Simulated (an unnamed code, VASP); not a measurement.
# TiSe2: VASP beside the unnamed code, part 2 of 2

Aim: how closely do two programs agree when they are given the same cell, functional and k mesh? The cell is taken from a series of runs on this material, whose earlier steps may have relaxed, scaled, displaced or heated it; both programs get it as it stands.

VASP 6.6.1 and the unnamed code.

So far: Starting point; the unnamed code: zone-centre phonons, PBEsol.

### 3. VASP: zone-centre phonons, PBEsol

Level of this step: PBEsol, no spin polarisation; plane waves and PAW (Ti_sv, Se) (VASP).

The same cell, functional, mesh and smearing now go to VASP, with its own data sets.

Lines of VASP's logs that name or quote its potential files are left out.

Contents of INCAR:

```
SYSTEM = TiSe2
PREC = Accurate
ENCUT = 500
EDIFF = 1E-08
NELM = 120
ISMEAR = 1
SIGMA = 0.2
LREAL = .FALSE.
ALGO = Normal
GGA = PS
NBANDS = 18
LASPH = .TRUE.
LORBIT = 11
LWAVE = .FALSE.
LCHARG = .FALSE.
ISIF = 2
IBRION = 8
GGA_COMPAT = .FALSE.
NELMDL = -8
KPAR = 2
```

Contents of POSCAR:

```
TiSe2
1.0
    3.4660201140      0.0000000000      0.0000000000
   -1.7330100570      2.9716448540      0.0000000000
    0.0000000000      0.0000000000     29.9272000000
Ti Se
1 2
Direct
    0.0000000000      0.0000000000      0.3341441899
    0.3341491572      0.6682983144      0.3862328081
    0.6658508428      0.3317016856      0.2820555717
```

Contents of KPOINTS:

```
Automatic mesh
0
Gamma
15 15 1
0 0 0
```

The projector-augmented-wave data sets are Ti_sv and Se (PBE family, release 64).

Command:

```sh
mpirun -np 2 vasp_std
```

Numbers of over 12 decimals in the logs are rounded to 6 here.

The log of the run:

```text
[banner, memory and clock lines left out]
running    2 mpi-ranks, on    1 nodes
 distrk:  each k-point on    1 cores,    2 groups
 distr:  one band on    1 cores,    1 groups

 POSCAR found type information on POSCAR TiSe
 POSCAR found :  2 types and       3 ions
|                                                                             |
|               ----> ADVICE to this user running VASP <----                  |
|                                                                             |
|     You enforced a specific xc type in the INCAR file but a different       |
|     [... a line on the potential file left out ...]
|     I HOPE YOU KNOW WHAT YOU ARE DOING!                                     |
|                                                                             |

 LDA part: xc-table for (Slater+PW92), standard interpolation
 POSCAR, INCAR and KPOINTS ok, starting setup
 FFT: planning ... GRIDC
 FFT: planning ... GRID_SOFT
 FFT: planning ... GRID
 WAVECAR not read
 entering main loop
       N       E                     dE             d eps       ncg     rms          rms(c)
DAV:   1     0.168704408881E+03    0.16870E+03   -0.10348E+04  2824   0.969E+02
DAV:   2     0.232588020174E+01   -0.16638E+03   -0.16199E+03  3034   0.237E+02
DAV:   3    -0.211562843342E+02   -0.23482E+02   -0.23255E+02  3992   0.829E+01
DAV:   4    -0.222501696661E+02   -0.10939E+01   -0.10908E+01  3188   0.172E+01
DAV:   5    -0.223397367770E+02   -0.89567E-01   -0.89546E-01  3556   0.376E+00
DAV:   6    -0.223409029907E+02   -0.11662E-02   -0.11662E-02  3338   0.492E-01
DAV:   7    -0.223409334412E+02   -0.30450E-04   -0.30451E-04  3512   0.724E-02
DAV:   8    -0.223409337336E+02   -0.29243E-06   -0.29232E-06  3310   0.795E-03    0.128E+01
DAV:   9    -0.207934901481E+02    0.15474E+01   -0.30477E+01  2660   0.436E+01    0.104E+01
DAV:  10    -0.198829719700E+02    0.91052E+00   -0.23751E+01  3032   0.347E+01    0.564E+00
DAV:  11    -0.193962832182E+02    0.48669E+00   -0.35210E+00  2514   0.151E+01    0.146E+00
DAV:  12    -0.193787861591E+02    0.17497E-01   -0.13807E-01  2588   0.301E+00    0.748E-01
DAV:  13    -0.193729535735E+02    0.58326E-02   -0.21916E-02  2882   0.107E+00    0.299E-01
DAV:  14    -0.193716531697E+02    0.13004E-02   -0.25020E-03  3096   0.398E-01    0.986E-02
[...]
DAV:  24    -0.193724007694E+02   -0.13010E-04   -0.69824E-07  2680   0.407E-03    0.600E-04
DAV:  25    -0.193724061700E+02   -0.54007E-05   -0.20057E-07  2882   0.154E-03    0.448E-04
DAV:  26    -0.193724080543E+02   -0.18843E-05   -0.33746E-08  2658   0.835E-04    0.366E-04
DAV:  27    -0.193724092530E+02   -0.11987E-05   -0.31815E-08  2382   0.119E-03    0.260E-04
DAV:  28    -0.193724093765E+02   -0.12355E-06   -0.10329E-09  2064   0.380E-04    0.129E-04
DAV:  29    -0.193724095105E+02   -0.13398E-06   -0.83494E-10  1760   0.229E-04    0.440E-05
DAV:  30    -0.193724095244E+02   -0.13946E-07    0.80725E-10  1618   0.110E-04    0.278E-05
DAV:  31    -0.193724095312E+02   -0.67703E-08    0.91480E-10  1438   0.599E-05
   1 F= -.19372410E+02 E0= -.19373056E+02  d E =0.193972E-02
 Linear response reoptimize wavefunctions to high precision
DAV:   1    -0.193724095315E+02   -0.28240E-09    0.97938E-10  1742   0.263E-05
DAV:   2    -0.193724095315E+02   -0.16371E-10    0.98332E-10  1524   0.833E-06
 Linear response DOF=           6
 Linear response progress:
  Degree of freedom:   1/  6
       N       E                     dE             d eps       ncg     rms          rms(c)
RMM:   1    -0.716276736327E+00   -0.71628E+00    0.12837E+01  2326   0.132E+02
RMM:   2    -0.686235220959E+00    0.30042E-01   -0.33084E-01  3977   0.467E+00    0.230E-01
RMM:   3    -0.683606168559E+00    0.26291E-02   -0.23560E-02  4532   0.102E+00    0.117E-01
RMM:   4    -0.683598587689E+00    0.75809E-05   -0.15284E-02  5411   0.496E-01    0.328E-02
RMM:   5    -0.684835513993E+00   -0.12369E-02   -0.11774E-03  5699   0.180E-01    0.164E-02
RMM:   6    -0.685502418662E+00   -0.66690E-03   -0.36981E-04  5498   0.839E-02    0.924E-03
[...]
RMM:  25    -0.683596004910E+00   -0.77681E-07   -0.32124E-06  5465   0.930E-04    0.466E-05
RMM:  26    -0.683596026849E+00   -0.21939E-07   -0.30768E-06  5398   0.878E-04    0.518E-05
RMM:  27    -0.683596049689E+00   -0.22840E-07   -0.28025E-06  5367   0.833E-04    0.567E-05
RMM:  28    -0.683596072977E+00   -0.23288E-07   -0.26632E-06  4755   0.792E-04    0.601E-05
RMM:  29    -0.683596091333E+00   -0.18356E-07   -0.25470E-06  5108   0.755E-04    0.627E-05
RMM:  30    -0.683596121769E+00   -0.30436E-07   -0.24036E-06  5669   0.723E-04    0.638E-05
 first order change of Fermi-energy   0.77001E-02
 force on displaced ion       1 direction 2 :  -0.000  -3.051  -0.197
 Linear response progress:
  Degree of freedom:   3/  6
       N       E                     dE             d eps       ncg     rms          rms(c)
RMM:   1    -0.800663143059E+00   -0.80066E+00    0.20661E+01  2309   0.137E+02
RMM:   2    -0.770602891621E+00    0.30060E-01   -0.27852E-01  3851   0.413E+00    0.250E-01
RMM:   3    -0.767331658777E+00    0.32712E-02   -0.27767E-02  4445   0.100E+00    0.130E-01
RMM:   4    -0.767161195379E+00    0.17046E-03   -0.17358E-02  5072   0.466E-01    0.453E-02
RMM:   5    -0.768108298335E+00   -0.94710E-03   -0.13849E-03  5636   0.174E-01    0.288E-02
[...]
RMM:  12    -0.769169794311E+00    0.12983E-04   -0.18797E-05  5598   0.761E-03    0.200E-04
RMM:  13    -0.769162882182E+00    0.69121E-05   -0.12549E-05  5456   0.625E-03    0.111E-04
RMM:  14    -0.769163802661E+00   -0.92048E-06   -0.10369E-05  5856   0.500E-03    0.143E-04
[...]
RMM:  32    -0.769167461210E+00   -0.18247E-07   -0.15149E-06  5683   0.714E-04    0.107E-04
RMM:  33    -0.769167471200E+00   -0.99903E-08   -0.17423E-06  5437   0.665E-04    0.114E-04
RMM:  34    -0.769167486806E+00   -0.15606E-07   -0.87805E-07  5086   0.622E-04    0.123E-04
RMM:  35    -0.769167492607E+00   -0.58004E-08   -0.16171E-06  4573   0.581E-04    0.129E-04
RMM:  36    -0.769167496030E+00   -0.34229E-08   -0.11947E-06  6172   0.549E-04    0.141E-04
RMM:  37    -0.769167512863E+00   -0.16834E-07   -0.12648E-06  5703   0.513E-04    0.150E-04
RMM:  38    -0.769167519826E+00   -0.69624E-08   -0.68009E-07  4625   0.481E-04    0.155E-04
RMM:  39    -0.769167523615E+00   -0.37891E-08   -0.87580E-07  5051   0.453E-04    0.159E-04
 first order change of Fermi-energy  -0.23720E-03
 force on displaced ion       1 direction 3 :  -0.000  -0.199 -13.223
 Linear response progress:
  Degree of freedom:   4/  6
       N       E                     dE             d eps       ncg     rms          rms(c)
RMM:   1    -0.797885165425E-01   -0.79789E-01   -0.10991E-02  9990   0.149E+00
RMM:   2    -0.746204292055E-01    0.51681E-02   -0.50365E-03  7899   0.393E-01    0.758E-02
RMM:   3    -0.749593402302E-01   -0.33891E-03   -0.13327E-03  9440   0.146E-01    0.441E-02
RMM:   4    -0.753727478598E-01   -0.41341E-03   -0.32299E-04  9361   0.826E-02    0.844E-03
RMM:   5    -0.753580931257E-01    0.14655E-04   -0.10169E-04 10102   0.378E-02    0.535E-03
RMM:   6    -0.753603553395E-01   -0.22622E-05   -0.19670E-05  9858   0.176E-02    0.294E-03
RMM:   7    -0.753648718939E-01   -0.45166E-05   -0.48926E-06  9794   0.920E-03    0.232E-03
RMM:   8    -0.753692453965E-01   -0.43735E-05   -0.22926E-06  9928   0.492E-03    0.878E-04
RMM:   9    -0.753709135210E-01   -0.16681E-05    0.30059E-07 10727   0.253E-03    0.268E-04
RMM:  10    -0.753714162515E-01   -0.50273E-06   -0.17235E-07 10892   0.121E-03    0.142E-04
RMM:  11    -0.753717738832E-01   -0.35763E-06    0.40331E-07 10962   0.664E-04    0.347E-05
RMM:  12    -0.753716574735E-01    0.11641E-06    0.39784E-09 11000   0.383E-04    0.201E-05
RMM:  13    -0.753716726020E-01   -0.15128E-07   -0.19539E-07 11029   0.239E-04    0.767E-06
RMM:  14    -0.753716647380E-01    0.78640E-08   -0.22639E-07 11136   0.158E-04    0.720E-06
RMM:  15    -0.753716667641E-01   -0.20261E-08   -0.20437E-08 11171   0.115E-04    0.241E-06
 first order change of Fermi-energy  -0.85976E-03
 force on displaced ion       2 direction 1 :  -3.511   0.004   0.001
 Linear response progress:
  Degree of freedom:   5/  6
       N       E                     dE             d eps       ncg     rms          rms(c)
RMM:   1    -0.796582189476E-01   -0.79658E-01   -0.13476E-02  5663   0.149E+00
RMM:   2    -0.742910480612E-01    0.53672E-02   -0.50722E-03  4506   0.394E-01    0.755E-02
RMM:   3    -0.746306936542E-01   -0.33965E-03   -0.13285E-03  5320   0.145E-01    0.439E-02
RMM:   4    -0.750365882726E-01   -0.40589E-03   -0.32984E-04  5244   0.844E-02    0.131E-02
RMM:   5    -0.750454507610E-01   -0.88625E-05   -0.93893E-05  5373   0.450E-02    0.918E-03
RMM:   6    -0.750340144799E-01    0.11436E-04   -0.22437E-05  5461   0.217E-02    0.349E-03
RMM:   7    -0.750370308731E-01   -0.30164E-05   -0.52033E-06  5967   0.103E-02    0.130E-03
RMM:   8    -0.750410728119E-01   -0.40419E-05   -0.75715E-07  5931   0.465E-03    0.694E-04
RMM:   9    -0.750426540436E-01   -0.15812E-05    0.62780E-07  6116   0.235E-03    0.292E-04
RMM:  10    -0.750434553888E-01   -0.80135E-06   -0.35483E-07  6073   0.127E-03    0.115E-04
RMM:  11    -0.750430326515E-01    0.42274E-06    0.10362E-06  6037   0.694E-04    0.483E-05
RMM:  12    -0.750431576284E-01   -0.12498E-06   -0.91553E-07  6199   0.406E-04    0.339E-05
RMM:  13    -0.750431767523E-01   -0.19124E-07    0.19542E-07  6168   0.243E-04    0.122E-05
RMM:  14    -0.750431325164E-01    0.44236E-07   -0.22829E-07  6263   0.152E-04    0.250E-06
RMM:  15    -0.750431329007E-01   -0.38425E-09    0.10803E-08  6271   0.104E-04    0.480E-06
 first order change of Fermi-energy  -0.66658E-02
 force on displaced ion       2 direction 2 :  -0.000  -3.506  -0.098
 Linear response progress:
  Degree of freedom:   6/  6
       N       E                     dE             d eps       ncg     rms          rms(c)
RMM:   1    -0.131617754338E+00   -0.13162E+00    0.75429E-04  5671   0.164E+00
RMM:   2    -0.124873653062E+00    0.67441E-02   -0.51859E-03  4623   0.402E-01    0.129E-01
RMM:   3    -0.125082959298E+00   -0.20931E-03   -0.10431E-03  4666   0.206E-01    0.119E-01
RMM:   4    -0.125101208535E+00   -0.18249E-04   -0.50302E-04  4833   0.155E-01    0.593E-02
RMM:   5    -0.125241908947E+00   -0.14070E-03   -0.18919E-04  5491   0.703E-02    0.161E-02
RMM:   6    -0.125226742172E+00    0.15167E-04   -0.50408E-05  5730   0.362E-02    0.915E-03
RMM:   7    -0.125216038656E+00    0.10704E-04   -0.11872E-05  5781   0.181E-02    0.426E-03
RMM:   8    -0.125215913348E+00    0.12531E-06   -0.28415E-06  5926   0.945E-03    0.189E-03
RMM:   9    -0.125218622352E+00   -0.27090E-05   -0.14480E-06  5876   0.456E-03    0.147E-03
RMM:  10    -0.125219274976E+00   -0.65262E-06    0.23935E-06  5499   0.359E-03    0.540E-04
RMM:  11    -0.125218747571E+00    0.52740E-06    0.20969E-07  5725   0.178E-03    0.195E-04
RMM:  12    -0.125218597659E+00    0.14991E-06   -0.11236E-06  5787   0.968E-04    0.620E-05
RMM:  13    -0.125218605699E+00   -0.80399E-08   -0.46508E-07  6027   0.577E-04    0.576E-05
RMM:  14    -0.125218641136E+00   -0.35437E-07   -0.81028E-08  5953   0.326E-04    0.209E-05
RMM:  15    -0.125218647775E+00   -0.66383E-08    0.33720E-07  5706   0.235E-04    0.353E-05
RMM:  16    -0.125218727145E+00   -0.79370E-07    0.17428E-07  5819   0.176E-04    0.921E-06
RMM:  17    -0.125218734162E+00   -0.70172E-08    0.14354E-07  6027   0.125E-04    0.636E-06
RMM:  18    -0.125218775955E+00   -0.41793E-07    0.19416E-07  5788   0.108E-04    0.501E-06
RMM:  19    -0.125218777191E+00   -0.12367E-08    0.99346E-08  5972   0.907E-05    0.788E-06
 first order change of Fermi-energy  -0.69034E-02
 force on displaced ion       2 direction 3 :  -0.000  -0.081  -8.862
 Linear response finished
```

OUTCAR, selected parts (step 3):

```text
ion  position               nearest neighbor table
   1  0.000  0.000  0.334-   2 2.52   3 2.52   2 2.53   2 2.53   3 2.53   3 2.53
   2  0.334  0.668  0.386-   1 2.52   1 2.53   1 2.53
   3  0.666  0.332  0.282-   1 2.52   1 2.53   1 2.53

  LATTYP: Found a base centered orthorhombic cell.
 ALAT       =     3.4660201140
 B/A-ratio  =     1.7147302995
 C/A-ratio  =     8.6344565281

 Subroutine GETGRP returns: Found  4 space group operations
 (whereof  2 operations were pure point group operations)

The static configuration has the point symmetry C_1h.
 The point group associated with its full space group is C_2h.

 Found     64 irreducible k-points:

   k-points           NKPTS =     64   k-points in BZ     NKDIM =     64   number of bands    NBANDS=     18

   dimension x,y,z NGX =    28 NGY =   28 NGZ =  224
   dimension x,y,z NGXF=    56 NGYF=   56 NGZF=  448

   ENCUT  =  500.0 eV  36.75 Ry    6.06 a.u.   6.32  6.27 54.56*2*pi/ulx,y,z

   NELECT =      24.0000    total number of electrons

 k-points in reciprocal lattice and weights: Automatic mesh
   0.00000000  0.00000000  0.00000000       0.004
   0.06666667  0.00000000  0.00000000       0.018
   0.13333333 -0.00000000  0.00000000       0.018
   0.20000000  0.00000000  0.00000000       0.018
   0.26666667 -0.00000000  0.00000000       0.018
   0.33333333 -0.00000000  0.00000000       0.018
   0.40000000  0.00000000  0.00000000       0.018
   0.46666667  0.00000000  0.00000000       0.018
   0.00000000  0.06666667  0.00000000       0.009
[...]
0.00000000  0.46666667  0.00000000       0.009
   0.06666667  0.46666667  0.00000000       0.009

 average (electrostatic) potential at core
       1 -84.4756       2 -60.9876       3 -60.9876

  Total        0.1505831      0.4852311      0.0763556      0.0000000      0.0011927      0.0000000
  in kB        0.7826954      2.5221166      0.3968785      0.0000000      0.0061994      0.0000000
  external PRESSURE =       1.2338969 kB  Pullay stress =       0.0000000 kB

  energy-cutoff  :      500.00
  volume of cell :      308.24
      direct lattice vectors                 reciprocal lattice vectors
     3.466020114  0.000000000  0.000000000     0.288515348  0.168256984  0.000000000
    -1.733010057  2.971644854  0.000000000     0.000000000  0.336513968  0.000000000
     0.000000000  0.000000000 29.927200000     0.000000000  0.000000000  0.033414419

 POSITION                                       TOTAL-FORCE (eV/Angst)
 -----------------------------------------------------------------------------------
      0.00000      0.00000     10.00000         0.000000      0.000000      0.000000
      0.00000      1.98595     11.55887         0.000000      0.000350      0.028363
      1.73301      0.98570      8.44113        -0.000000     -0.000350     -0.028363
 -----------------------------------------------------------------------------------
    total drift:                                0.000000     -0.000000      0.000019

 Eigenvectors and eigenvalues of the dynamical matrix
 ----------------------------------------------------

   1 f  =    9.377244 THz    58.918959 2PiTHz  312.791176 cm-1    38.781146 meV
             X         Y         Z           dx          dy          dz
      0.000000  0.000000 10.000000     0.000000   -0.017128   -0.876078
      0.000000  1.985945 11.558866     0.000000    0.006885    0.340660
      1.733010  0.985700  8.441134    -0.000000    0.006885    0.340660

   2 f  =    5.869427 THz    36.878699 2PiTHz  195.783017 cm-1    24.273989 meV
             X         Y         Z           dx          dy          dz
      0.000000  0.000000 10.000000     0.000000   -0.000000    0.000000
      0.000000  1.985945 11.558866     0.000000    0.009500    0.707043
      1.733010  0.985700  8.441134    -0.000000   -0.009500   -0.707043

   3 f  =    4.558543 THz    28.642168 2PiTHz  152.056614 cm-1    18.852609 meV
             X         Y         Z           dx          dy          dz
      0.000000  0.000000 10.000000     0.877118    0.000000   -0.000000
      0.000000  1.985945 11.558866    -0.339606   -0.000000    0.000000
      1.733010  0.985700  8.441134    -0.339606   -0.000000    0.000000

   4 f  =    4.506618 THz    28.315918 2PiTHz  150.324606 cm-1    18.637867 meV
             X         Y         Z           dx          dy          dz
      0.000000  0.000000 10.000000    -0.000000    0.875011   -0.017316
      0.000000  1.985945 11.558866     0.000000   -0.342029    0.006645
      1.733010  0.985700  8.441134     0.000000   -0.342029    0.006645

   5 f  =    4.115770 THz    25.860145 2PiTHz  137.287308 cm-1    17.021449 meV
             X         Y         Z           dx          dy          dz
      0.000000  0.000000 10.000000     0.000000    0.000000   -0.000000
      0.000000  1.985945 11.558866    -0.707107    0.000000   -0.000000
      1.733010  0.985700  8.441134     0.707107   -0.000000    0.000000

   6 f  =    4.115703 THz    25.859721 2PiTHz  137.285058 cm-1    17.021170 meV
             X         Y         Z           dx          dy          dz
      0.000000  0.000000 10.000000     0.000000    0.000000    0.000000
      0.000000  1.985945 11.558866     0.000000    0.707043   -0.009500
      1.733010  0.985700  8.441134    -0.000000   -0.707043    0.009500

   7 f/i=    0.004974 THz     0.031255 2PiTHz    0.165927 cm-1     0.020572 meV
             X         Y         Z           dx          dy          dz
      0.000000  0.000000 10.000000    -0.000000    0.111439    0.468970
      0.000000  1.985945 11.558866    -0.000000    0.142390    0.602951
      1.733010  0.985700  8.441134    -0.000000    0.142390    0.602951

   8 f/i=    0.008025 THz     0.050424 2PiTHz    0.267695 cm-1     0.033190 meV
             X         Y         Z           dx          dy          dz
      0.000000  0.000000 10.000000    -0.000000    0.470790   -0.110698
      0.000000  1.985945 11.558866    -0.000000    0.602241   -0.142678
      1.733010  0.985700  8.441134    -0.000000    0.602241   -0.142678

   9 f/i=    0.010744 THz     0.067508 2PiTHz    0.358390 cm-1     0.044435 meV
             X         Y         Z           dx          dy          dz
      0.000000  0.000000 10.000000     0.480275    0.000000    0.000000
      0.000000  1.985945 11.558866     0.620216    0.000000    0.000000
      1.733010  0.985700  8.441134     0.620216    0.000000    0.000000

 ELASTIC MODULI CONTR FROM IONIC RELAXATION (kBar)
 Direction    XX          YY          ZZ          XY          YZ          ZX
 --------------------------------------------------------------------------------
 XX         -80.8692    -54.2086   -137.3312      0.0000     42.9901     -0.0000
 YY         -54.2086    -82.1592   -138.3058     -0.0000    -45.7712      0.0000
 ZZ        -137.3312   -138.3058   -279.8950     -0.0000     -2.2789      0.0000
 XY           0.0000     -0.0000     -0.0000    -14.7870     -0.0000     42.6664
 YZ          42.9901    -45.7712     -2.2789     -0.0000   -144.2685      0.0000
 ZX          -0.0000      0.0000      0.0000     42.6664      0.0000   -123.1096
 --------------------------------------------------------------------------------
```

This run has no spin polarisation, so a moment on Ti, if there is one, isn't seen.

### 4. Differences

Known differences besides the potentials themselves: the unnamed code cuts the interaction across the vacuum, VASP repeats the sheet without a dipole correction; the data sets hold 44 valence electrons in the unnamed code (on its PAW soft_1 files) and 24 in VASP; the cutoff is 420 eV in the unnamed code and 500 eV in VASP; the unnamed code makes its cores anew for this functional, VASP keeps those of its PBE data sets. Total energies have different zeros and are not compared.

Compared:

```
             quantity  unnamed  VASP  difference
optical mode 1 (cm⁻¹)   136.7  137.3     -0.43 %
optical mode 2 (cm⁻¹)   136.9  137.3     -0.31 %
optical mode 3 (cm⁻¹)   148.1  150.3     -1.48 %
optical mode 4 (cm⁻¹)   149.5  152.1     -1.71 %
optical mode 5 (cm⁻¹)   195.6  195.8     -0.09 %
optical mode 6 (cm⁻¹)   311.8  312.8     -0.33 %
```

Modes are paired by rising frequency, not by their patterns, so a pair may set unlike modes beside each other; they are those without the splitting of longitudinal modes. Where the cell holds vacuum, a pressure given here is an average over it and none of the material.

### 5. Summary of results

```
r.m.s. difference of the optical zone-centre modes, each program's sorted by frequency (zone-centre phonons, PBEsol) : 1.5 cm⁻¹
difference in optical mode 4 (zone-centre phonons, PBEsol)                                                           : -1.7 %
```

**Reading.** The r.m.s. difference of the optical zone-centre modes, each program's sorted by frequency is 1.5 cm⁻¹ (zone-centre phonons, PBEsol). The data sets hold unlike numbers of valence electrons (44 in the unnamed code and 24 in VASP), so part of the differences may come from the potentials. Among the rows given in per cent, the largest difference of the zone-centre phonons, PBEsol pair is in optical mode 4, -1.7 %. How closely two codes agree says nothing of how well the functional describes the real material.

[Lines on the potential files, build, host, timing and source positions are cut from VASP's logs without a mark.]

[Logs are printed without paths, hosts, clocks, repeated set-up lines and the standing remarks that a program may print on its own settings, such as how far it seeks lower states.]

[Hosts, paths, dates, database ids (printed as entryN), source tags and the programs' standing remarks are cut or masked in the printed files.]

[VASP runs that did not converge can be left out without a line of their own.]
